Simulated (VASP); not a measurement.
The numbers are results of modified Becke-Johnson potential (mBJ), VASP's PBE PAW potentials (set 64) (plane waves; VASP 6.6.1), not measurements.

VASP input:

**INCAR**
```
SYSTEM = Mg2Sn
PREC = Accurate
ENCUT = 520
EDIFF = 1E-6
NELM = 200
ALGO = Normal
LREAL = .FALSE.
LASPH = .TRUE.
ISMEAR = 0
SIGMA = 0.05
METAGGA = MBJ
LMIXTAU = .TRUE.
LMAXMIX = 4
LWAVE = .FALSE.
LCHARG = .FALSE.
ISIF = 0
```

### KPOINTS
```
Automatic mesh
0
Gamma
4 4 4
0 0 0
```

File KPOINTS_OPT:
```
k-points along high-symmetry lines
11
Line-mode
Reciprocal
  0.000000   0.000000   0.000000 ! GAMMA
  0.500000   0.000000   0.500000 ! X

  0.500000   0.000000   0.500000 ! X
  0.625000   0.250000   0.625000 ! U

  0.375000   0.375000   0.750000 ! K
  0.000000   0.000000   0.000000 ! GAMMA

  0.000000   0.000000   0.000000 ! GAMMA
  0.500000   0.500000   0.500000 ! L

  0.500000   0.500000   0.500000 ! L
  0.500000   0.250000   0.750000 ! W

  0.500000   0.250000   0.750000 ! W
  0.500000   0.000000   0.500000 ! X
```

File POSCAR:
```
Mg2Sn
1
    0.0000000000     3.4051000209     3.4051000209
    3.4051000209     0.0000000000     3.4051000209
    3.4051000209     3.4051000209     0.0000000000
Mg Sn
2 1
Direct
  0.2500000000   0.2500000000   0.2500000000
  0.7500000000   0.7500000000   0.7500000000
  0.0000000000   1.0000000000   1.0000000000
```

POTCAR, in this order: Mg Sn_d (PBE.64 set). Program: vasp_std. Read from the step before: WAVECAR.

What VASP printed:

### OSZICAR
```
       N       E                     dE             d eps       ncg     rms          rms(c)
DAV:   1     0.337404300744E+03    0.33740E+03   -0.11808E+00   312   0.972E+00    0.834E-01
DAV:   2     0.337446724676E+03    0.42424E-01   -0.22932E-01   238   0.293E+00    0.540E-01
DAV:   3     0.337561267509E+03    0.11454E+00   -0.40557E-02   218   0.232E+00    0.386E-01
DAV:   4     0.337662957444E+03    0.10169E+00   -0.35558E-02   218   0.106E+00    0.181E-01
DAV:   5     0.337723871169E+03    0.60914E-01   -0.22080E-02   213   0.120E+00    0.747E-02
DAV:   6     0.337753328419E+03    0.29457E-01   -0.13952E-02   208   0.634E-01    0.541E-02
DAV:   7     0.337783014305E+03    0.29686E-01   -0.92857E-04   208   0.230E-01    0.290E-02
DAV:   8     0.337774345959E+03   -0.86683E-02   -0.60316E-04   208   0.143E-01    0.157E-02
DAV:   9     0.337772150198E+03   -0.21958E-02   -0.18523E-04   208   0.889E-02    0.555E-03
DAV:  10     0.337772520828E+03    0.37063E-03   -0.46037E-05   218   0.456E-02    0.244E-03
DAV:  11     0.337772138095E+03   -0.38273E-03   -0.19523E-06   242   0.876E-03    0.243E-03
DAV:  12     0.337774201601E+03    0.20635E-02   -0.23476E-06   218   0.119E-02    0.494E-03
DAV:  13     0.337772277714E+03   -0.19239E-02   -0.24765E-06   208   0.103E-02    0.441E-04
DAV:  14     0.337772389771E+03    0.11206E-03   -0.83447E-07   154   0.785E-03    0.120E-03
DAV:  15     0.337772252504E+03   -0.13727E-03   -0.77023E-08   109   0.216E-03    0.685E-04
DAV:  16     0.337772134021E+03   -0.11848E-03   -0.32601E-08   104   0.229E-03    0.457E-04
DAV:  17     0.337772024335E+03   -0.10969E-03   -0.18011E-08   104   0.992E-04    0.914E-05
DAV:  18     0.337772032276E+03    0.79407E-05   -0.38266E-09   104   0.538E-04    0.102E-04
DAV:  19     0.337772025525E+03   -0.67509E-05   -0.10429E-09   104   0.358E-04    0.784E-05
DAV:  20     0.337772012789E+03   -0.12736E-04   -0.69047E-10   104   0.418E-04    0.442E-05
DAV:  21     0.337772006408E+03   -0.63815E-05   -0.16684E-10   104   0.141E-04    0.241E-05
DAV:  22     0.337772003841E+03   -0.25672E-05   -0.62444E-11   104   0.780E-05    0.147E-05
DAV:  23     0.337772001863E+03   -0.19781E-05   -0.46194E-11   104   0.794E-05    0.206E-06
DAV:  24     0.337772002877E+03    0.10140E-05   -0.12010E-11   104   0.338E-05    0.526E-06
DAV:  25     0.337772002647E+03   -0.23005E-06   -0.35857E-12   104   0.225E-05
   1 F= 0.33777200E+03 E0= 0.33777214E+03  d E =-.283773E-03
       N       E                     dE             ncg
       N       E                     dE             ncg
       N       E                     dE             ncg
       N       E                     dE             ncg
       N       E                     dE             ncg
       N       E                     dE             ncg
       N       E                     dE             ncg
       N       E                     dE             ncg
       N       E                     dE             ncg
```

### OUTCAR
```
------------------------ aborting loop because EDIFF is reached ----------------------------------------
  volume of cell :       78.96
      direct lattice vectors                 reciprocal lattice vectors
     0.000000000  3.405100021  3.405100021    -0.146838565  0.146838565  0.146838565
     3.405100021  0.000000000  3.405100021     0.146838565 -0.146838565  0.146838565
     3.405100021  3.405100021  0.000000000     0.146838565  0.146838565 -0.146838565
  FREE ENERGIE OF THE ION-ELECTRON SYSTEM (eV)
  ---------------------------------------------------
  free  energy   TOTEN  =       337.7720026466 eV

  energy  without entropy=      337.7722864192  energy(sigma->0) =      337.77214453

     CMBJ =    1.0000

     CMBJA=   -0.0120

     CMBJB=    1.0230

     CMBJE=    0.5000

    CMBJ =    1.0963
```
(Selected blocks of OUTCAR.)

File OUTCAR:
```
 val. band max:        3.8319663490   @ k =   0.0000   0.0000   0.0000

 cond. band min:       3.9807827464   @ k =   0.5000   0.5000   0.0000


 Fermi energy:         3.9060819883

 k-point     1 :       0.0000    0.0000    0.0000
  band No.  band energies     occupation
      1     -17.3571      2.00000
      2     -17.3571      2.00000
      3     -17.3570      2.00000
      4     -17.3081      2.00000
      5     -17.3081      2.00000
      6      -5.0477      2.00000
      7       3.8311      1.96611
      8       3.8311      1.96611
      9       3.8320      1.96395
     10       5.5862      0.00000
     11       6.2297      0.00000
     12       6.2297      0.00000
     13       6.2298      0.00000

 k-point     2 :       0.2500    0.0000    0.0000
  band No.  band energies     occupation
      1     -17.3567      2.00000
      2     -17.3557      2.00000
      3     -17.3555      2.00000
      4     -17.3079      2.00000
      5     -17.3079      2.00000
      6      -4.5851      2.00000
      7       1.0925      2.00000
      8       3.3621      2.00000
      9       3.3631      2.00000
     10       5.1835      0.00000
     11       6.6970      0.00000
     12       6.6982      0.00000
     13       8.5140      0.00000

 k-point     3 :       0.5000    0.0000    0.0000
  band No.  band energies     occupation
      1     -17.3565      2.00000
      2     -17.3542      2.00000
      3     -17.3541      2.00000
      4     -17.3076      2.00000
      5     -17.3076      2.00000
      6      -3.8635      2.00000
      7      -0.6984      2.00000
      8       3.0590      2.00000
      9       3.0601      2.00000
     10       4.7770      0.00000
     11       6.3136      0.00000
     12       6.3151      0.00000
     13       8.1673      0.00000

 k-point     4 :       0.2500    0.2500    0.0000
  band No.  band energies     occupation
      1     -17.3584      2.00000
      2     -17.3543      2.00000
      3     -17.3542      2.00000
...
```

mBJ is a potential without an energy functional, so only the levels count. Unless said otherwise, spin-orbit coupling is left out, though it shifts the bands of the heavy elements here.

The compound is Mg2Sn in the antifluorite structure. It was relaxed first. The cell's shape comes from a PBE relaxation.
